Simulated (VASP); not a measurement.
# Ir in VASP: a series of runs

One slab, Ir, is run at these levels: PBE; tasks: single point.

All numbers are computed with VASP 6.6.1; they aren't measurements. Logs are shortened: lines on timing, memory, paths and dates and some standing lists are left out, and cuts for length are marked.

## 1. The slab as given

The cell holds a slab with vacuum, 1 atom: a = 2.740 Å, b = 2.740 Å, c = 14.000 Å, α = 90.00°, β = 90.00°, γ = 90.00°.

The cell was built by a generator and needn't be a form met in nature.

## 2. Single point, PBE

Input file INCAR:

```
ALGO     = Normal         # electronic algorithm
EDIFF    = 1E-6           # SCF threshold, eV
ENCUT    = 520            # plane-wave cutoff, eV
GGA      = PE             # functional
ISIF     = 2              # what is computed and relaxed
ISMEAR   = -1             # smearing method
LASPH    = T              # aspherical terms in the spheres
LCHARG   = T              # write CHGCAR
LELF     = T              # ELF
LREAL    = F              # projectors in reciprocal space
LVHAR    = T            
LWAVE    = F              # write WAVECAR
NBANDS   = 10             # bands
NELM     = 60             # most SCF steps
PREC     = Accurate       # precision mode
SIGMA    = 0.1            # smearing width, eV
```

Input file KPOINTS:

```
k-points
0
Gamma
  7 7 1
```

Input file POSCAR:

```
Ir
1.0
    2.7400000000      0.0000000000      0.0000000000
    0.0000000000      2.7400000000      0.0000000000
    0.0000000000      0.0000000000     14.0000000000
Ir
1
Direct
    0.0000000000      0.0000000000      0.5000000000
```

Potentials or basis: VASP PAW PBE potentials, release 64 (Ir).

On the command line:

```
$ cat potpaw_PBE.64/Ir/POTCAR > POTCAR
$ mpirun -np 1 vasp_std > vasp.out
```

OUTCAR:

```text
EDIFF = 1E-6
   ENCUT = 520
   GGA = PE
   ISIF = 2
   ISMEAR = -1
   LASPH = T
   LREAL = F
   NELM = 60
   PREC = Accurate

 ion  position               nearest neighbor table
   1  0.000  0.000  0.500-

  LATTYP: Found a simple tetragonal cell.
 ALAT       =     2.7400000000
 C/A-ratio  =     5.1094890511

  Lattice vectors:

 A1 = (   2.7400000000,   0.0000000000,   0.0000000000)
 A2 = (   0.0000000000,   2.7400000000,   0.0000000000)
 A3 = (   0.0000000000,   0.0000000000,  14.0000000000)

Analysis of symmetry for initial positions (statically):
=====================================================================
 Subroutine PRICEL returns:
 Original cell was already a primitive cell.

 Routine SETGRP: Setting up the symmetry group for a
 simple tetragonal supercell.

 Subroutine GETGRP returns: Found 16 space group operations
 (whereof 16 operations were pure point group operations)
 out of a pool of 16 trial point group operations.

The static configuration has the point symmetry D_4h.

Analysis of symmetry for dynamics (positions and initial velocities):
=====================================================================
 Subroutine PRICEL returns:
 Original cell was already a primitive cell.

 Routine SETGRP: Setting up the symmetry group for a
 simple tetragonal supercell.

 Subroutine GETGRP returns: Found 16 space group operations
 (whereof 16 operations were pure point group operations)
 out of a pool of 16 trial point group operations.

The dynamic configuration has the point symmetry D_4h.

 Subroutine INISYM returns: Found 16 space group operations
 (whereof 16 operations are pure point group operations),
 and found     1 'primitive' translations

----------------------------------------------------------------------------------------

                                     Primitive cell

  volume of cell :     105.1064

  direct lattice vectors                    reciprocal lattice vectors
     2.740000000  0.000000000  0.000000000     0.364963504  0.000000000  0.000000000
     0.000000000  2.740000000  0.000000000     0.000000000  0.364963504  0.000000000
     0.000000000  0.000000000 14.000000000     0.000000000  0.000000000  0.071428571

  length of vectors
     2.740000000  2.740000000 14.000000000     0.364963504  0.364963504  0.071428571

  position of ions in fractional coordinates (direct lattice)
     0.000000000  0.000000000  0.500000000

  ion indices of the primitive-cell ions
   primitive index   ion index
                 1           1

----------------------------------------------------------------------------------------

 KPOINTS: k-points

Automatic generation of k-mesh.
 Grid dimensions read from file:
 generate k-points for:    7    7    1

 Generating k-lattice:

  Cartesian coordinates                     Fractional coordinates (reciprocal lattice)
     0.052137643  0.000000000  0.000000000     0.142857143  0.000000000  0.000000000
     0.000000000  0.052137643  0.000000000     0.000000000  0.142857143  0.000000000
     0.000000000  0.000000000  0.071428571     0.000000000  0.000000000  1.000000000

  Length of vectors
     0.052137643  0.052137643  0.071428571

  Shift w.r.t. Gamma in fractional coordinates (k-lattice)
     0.000000000  0.000000000  0.000000000

 Subroutine IBZKPT returns following result:
 ===========================================

 Found     10 irreducible k-points:

 Following reciprocal coordinates:
            Coordinates               Weight
  0.000000  0.000000  0.000000      1.000000
  0.142857  0.000000  0.000000      4.000000
  0.285714  0.000000  0.000000      4.000000
  0.428571  0.000000  0.000000      4.000000
  0.142857  0.142857  0.000000      4.000000
  0.285714  0.142857  0.000000      8.000000
  0.428571  0.142857  0.000000      8.000000
  0.285714  0.285714  0.000000      4.000000
  0.428571  0.285714  0.000000      8.000000
  0.428571  0.428571  0.000000      4.000000
   k-points           NKPTS =     10   k-points in BZ     NKDIM =     10   number of bands    NBANDS=     10
   number of dos      NEDOS =    301   number of ions     NIONS =      1
   total plane-waves  NPLWV =  43200
   dimension x,y,z NGX =    20 NGY =   20 NGZ =  108
   dimension x,y,z NGXF=    40 NGYF=   40 NGZF=  216
   ions per type =               1
   NGX,Y,Z   is equivalent  to a cutoff of  12.13, 12.13, 12.82 a.u.
   NGXF,Y,Z  is equivalent  to a cutoff of  24.27, 24.27, 25.65 a.u.
 SYSTEM =  unknown system
   PREC   = accura    normal or accurate (medium, high low for compatibility)
   ISTART =      0    job   : 0-new  1-cont  2-samecut
   ICHARG =      2    charge: 1-file 2-atom 10-const
   ISPIN  =      1    spin polarized calculation?
   LNONCOLLINEAR =      F non collinear calculations
   LSORBIT =      F    spin-orbit coupling
   LASPH  =      T    aspherical Exc in radial PAW
   ENCUT  =  520.0 eV  38.22 Ry    6.18 a.u.   5.09  5.09 26.03*2*pi/ulx,y,z
   NELM   =     60;   NELMIN=  2; NELMDL= -5     # of ELM steps
   EDIFF  = 0.1E-05   stopping-criterion for ELM
   LREAL  =      F    real-space projection
   EDIFFG = 0.1E-04   stopping-criterion for IOM
   NSW    =      0    number of steps for IOM
   IBRION =     -1    ionic relax: 0-MD 1-quasi-New 2-CG
   NFREE  =      0    steps in history (QN), initial steepest desc. (CG)
   ISIF   =      2    stress and relaxation
   ISYM   =      2    0-nonsym 1-usesym 2-fastsym
   POTIM  = 0.5000    time-step for ionic-motion
   TEBEG  =    0.0;   TEEND  =   0.0 temperature during run
   PSTRESS=    0.0 pullay stress
   NELECT =       9.0000    total number of electrons
   NUPDOWN=      -1.0000    fix difference up-down
   EMIN   =  10.00;   EMAX   =-10.00  energy-range for DOS
   EFERMI =   0.00;   METHOD = LEGACY
   ISMEAR =    -1;   SIGMA  =   0.10  broadening in eV -4-tet -1-fermi 0-gaus
   EFERMI_NEDOS =   21; number of points for ismear=-14 and -15
   IALGO  =     38    algorithm
   IMIX   =      4    mixing-type and parameters
     AMIX     =   0.40;   BMIX     =  1.00
     AMIX_MAG =   1.60;   BMIX_MAG =  1.00
  volume/ion in A,a.u.               =     105.11       709.29
  Fermi-wavevector in a.u.,A,eV,Ry     =   0.721571  1.363572  7.084080  0.520665
  Thomas-Fermi vector in A             =   1.811313
   LORBIT       =      0    0 simple, 1 ext, 2 COOP (PROOUT), +10 PAW based schemes
   GGA     = PE    functional components
   LHFCALC =     F    Hartree Fock is set to
   AEXX    =    0.0000 exact exchange contribution
   IVDW    =     0    specifies the selected vdW correction
   LEPSILON=     F    determine dielectric tensor
   LRPA    =     F    only Hartree local field effects (RPA)
 non-spin polarized calculation
  energy-cutoff  :      520.00
  volume of cell :      105.11
 maximum number of plane-waves:      2848
   NGX = 11   NGY = 11   NGZ = 53

 number of electron       8.9999998 magnetization

 Free energy of the ion-electron system (eV)
  ---------------------------------------------------
  ext. energy  EPLUGINS =         0.00000000
  ---------------------------------------------------
  free energy    TOTEN  =        -6.00552263 eV

  energy without entropy =       -5.88028732  energy(sigma->0) =       -5.94290497

 E-fermi :  -3.9726     XC(G=0):  -3.3283

 val. band max:       -3.9755087957   @ k =   0.2857   0.0000   0.0000
 cond. band min:      -3.9192635770   @ k =   0.4286   0.1429   0.0000
 fundamental gap:      0.0562452187
 Fermi energy:        -3.9725737289

 k-point     1 :       0.0000    0.0000    0.0000
  band No.  band energies     occupation
      1      -9.5775      2.00000
      2      -7.9372      2.00000
      3      -5.3822      2.00000
      4      -3.5549      0.03023
      5      -3.5549      0.03023
      6      -2.7606      0.00001
      7      -1.9094      0.00000
      8       1.7824      0.00000
      9       2.7722      0.00000
     10       3.4594      0.00000

 k-point     2 :       0.1429    0.0000    0.0000
  band No.  band energies     occupation
      1      -9.0457      2.00000
      2      -7.5069      2.00000
      3      -5.2210      1.99999
      4      -4.4821      1.98782
      5      -3.5037      0.01823
      6      -3.1676      0.00064
      7      -0.9556      0.00000
      8       2.1718      0.00000
      9       3.2391      0.00000
     10       3.8366      0.00000

 k-point     3 :       0.2857    0.0000    0.0000
  band No.  band energies     occupation
      1      -8.2239      2.00000
      2      -5.7199      2.00000
      3      -5.6825      2.00000
      4      -4.8176      1.99957
      5      -3.9755      1.01467
      6      -3.3866      0.00569
      7       0.6304      0.00000
      8       3.3383      0.00000
      9       4.5297      0.00000
     10       4.9659      0.00000

 k-point     4 :       0.4286    0.0000    0.0000
  band No.  band energies     occupation
      1      -7.7840      2.00000
      2      -6.3896      2.00000
      3      -4.5442      1.99343
      4      -4.4406      1.98161
      5      -3.2904      0.00218
      6      -2.8514      0.00003
      7       2.1381      0.00000
      8       2.3748      0.00000
      9       5.2847      0.00000
     10       6.0616      0.00000

 k-point     5 :       0.1429    0.1429    0.0000
  band No.  band energies     occupation
      1      -8.4040      2.00000
      2      -7.1935      2.00000
      3      -5.0703      1.99997
      4      -4.6402      1.99748
      5      -4.0310      1.28415
      6      -3.5984      0.04633
      7      -0.1809      0.00000
      8       2.5621      0.00000
      9       3.7098      0.00000
     10       4.2161      0.00000

 k-point     6 :       0.2857    0.1429    0.0000
  band No.  band energies     occupation
      1      -7.4516      2.00000
      2      -5.7749      2.00000
      3      -5.5886      2.00000
      4      -4.7074      1.99871
      5      -4.1667      1.74907
      6      -4.0478      1.35947
      7       1.3234      0.00000
      8       3.7311      0.00000
      9       5.0098      0.00000
     10       5.3496      0.00000

 k-point     7 :       0.4286    0.1429    0.0000
  band No.  band energies     occupation
      1      -6.9598      2.00000
      2      -6.2672      2.00000
      3      -5.6061      2.00000
      4      -4.3189      1.93926
      5      -3.9193      0.73959
      6      -1.9071      0.00000
      7       2.5283      0.00000
      8       3.1033      0.00000
      9       5.6902      0.00000
     10       6.5159      0.00000

 k-point     8 :       0.2857    0.2857    0.0000
  band No.  band energies     occupation
      1      -6.6224      2.00000
      2      -5.5067      2.00000
      3      -5.0698      1.99997
      4      -4.9901      1.99992
      5      -4.5063      1.99042
      6      -3.7516      0.19784
      7       2.8053      0.00000
      8       4.9050      0.00000
      9       6.3318      0.00000
     10       6.4987      0.00000

 k-point     9 :       0.4286    0.2857    0.0000
  band No.  band energies     occupation
      1      -7.0091      2.00000
      2      -5.9774      2.00000
      3      -5.0045      1.99993
      4      -4.6536      1.99780
      5      -3.9791      1.03281
      6      -0.7448      0.00000
      7       3.5075      0.00000
      8       4.6850      0.00000
      9       6.8836      0.00000
     10       7.6915      0.00000

 k-point    10 :       0.4286    0.4286    0.0000
  band No.  band energies     occupation
      1      -7.7677      2.00000
      2      -5.7533      2.00000
      3      -5.6732      2.00000
      4      -3.8834      0.58163
      5      -2.0971      0.00000
      6       0.9297      0.00000
      7       3.7122      0.00000
      8       6.5984      0.00000
      9       7.3157      0.00000
     10       8.3567      0.00000

------------------------ aborting loop because EDIFF is reached ----------------------------------------

  FORCE on cell =-STRESS in cart. coord.  units (eV):
  Direction    XX          YY          ZZ          XY          YZ          ZX
  --------------------------------------------------------------------------------------
  -------------------------------------------------------------------------------------
  Total       -5.9186209     -5.9186209     -0.0062431      0.0000000      0.0000000      0.0000000
  in kB      -90.2198181    -90.2198181     -0.0951664      0.0000000      0.0000000      0.0000000
  external PRESSURE =     -60.1782676 kB  Pullay stress =       0.0000000 kB

 VOLUME and BASIS-vectors are now :
 -----------------------------------------------------------------------------
  energy-cutoff  :      520.00
  volume of cell :      105.11
      direct lattice vectors                 reciprocal lattice vectors
     2.740000000  0.000000000  0.000000000     0.364963504  0.000000000  0.000000000
     0.000000000  2.740000000  0.000000000     0.000000000  0.364963504  0.000000000
     0.000000000  0.000000000 14.000000000     0.000000000  0.000000000  0.071428571

 POSITION                                       TOTAL-FORCE (eV/Angst)
 -----------------------------------------------------------------------------------
      0.00000      0.00000      7.00000         0.000000      0.000000      0.000000
 -----------------------------------------------------------------------------------
    total drift:                               -0.000000     -0.000000      0.000000

  FREE ENERGIE OF THE ION-ELECTRON SYSTEM (eV)
  ---------------------------------------------------
  free  energy   TOTEN  =        -6.0055226349 eV

  energy  without entropy=       -5.8802873151  energy(sigma->0) =       -5.94290497
```

Wall time 8.7 s (1 thread of Intel Xeon Platinum 8375C at 2.90GHz (Ice Lake), shared host); peak memory 0.19 GiB.

Results:

| Quantity | Value |
| --- | --- |
| Free energy | -6.0055 eV |
| Band gap on the k mesh | none (metal or under the smearing width) |

The run has no spin-orbit coupling, so splittings on Ir are missing.

## 3. Single point, PBE, collinear spin, typed start

Input file INCAR:

```
  PREC = Accurate
  ENCUT = 520
  EDIFF = 1E-6
  ISMEAR = -1
  SIGMA = 0.1
  LREAL = F
  LASPH = T
  NELM = 150
  ALGO = Normal
  ISIF = 2
  LWAVE = F
  LCHARG = F
  ISPIN = 2
  MAGMOM = 1
  LORBIT = 11
  LMAXMIX = 4
  GGA = PE
  NBANDS = 14
```

Input file KPOINTS:

```
Automatic mesh
0
Gamma
  7 7 1
```

POSCAR is that of step 2.

Potentials or basis: VASP PAW PBE potentials, release 64 (Ir).

On the command line:

```
$ cat potpaw_PBE.64/Ir/POTCAR > POTCAR
$ mpirun -np 1 vasp_std > vasp.out
```

It took 24 s on 1 thread of Intel Xeon Platinum 8375C at 2.90GHz (Ice Lake), shared host; peak memory 0.23 GiB.

Results (log left out):

```
Free energy                                           : -6.0380 eV
Band gap on the k mesh                                : none (metal or under the smearing width)
Net moment                                            : 1.17 μB per cell
Site moments                                          : Ir +1.10 μB
Valence electrons inside the program's atomic spheres : Ir 7.67
```

Levels at points of the mesh, in eV from the Fermi level:
Spin up:
```
           k point  band 1  band 2  band 3  band 4  band 5  band 6  band 7  band 8  band 9  band 10
(0.00, 0.00, 0.00)   -5.80   -4.19   -1.92   -0.07   -0.07    0.76    1.81    5.62    6.69     7.14
```
Spin down:
```
           k point  band 1  band 2  band 3  band 4  band 5  band 6  band 7  band 8
(0.00, 0.00, 0.00)   -5.53   -3.82   -1.10    0.78    0.78    1.59    2.08    5.53
```
